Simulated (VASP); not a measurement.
Bulk C (diamond) strained like a (001) film, in a periodic cell without vacuum. The strain is along a face diagonal of the cubic cell, not a cube edge. The other in-plane axis is held at its unstrained length, normal axis and ions relaxed with LDA. Gaps from LDA in VASP (PAW), over mesh and path in the film cell's folded zone.

```json
[
 {"strain (%)": "-1", "gap (eV)": "4.090"},
 {"strain (%)": "+1", "gap (eV)": "3.942"}
]
```

### Question
Take the line through the two rows and predict the gap at +2 %.

### Answer
The slope is -0.074 eV per cent, which gives 4.016 + (-0.074)(+2) = 3.87 eV. The run gave 3.73 eV, -0.14 eV from the line, so the dependence isn't linear over this range; another valley or band may have taken over.

Runs of the series that failed, ran out of time, didn't relax or are held back are left out.

The compound is C in the diamond structure.
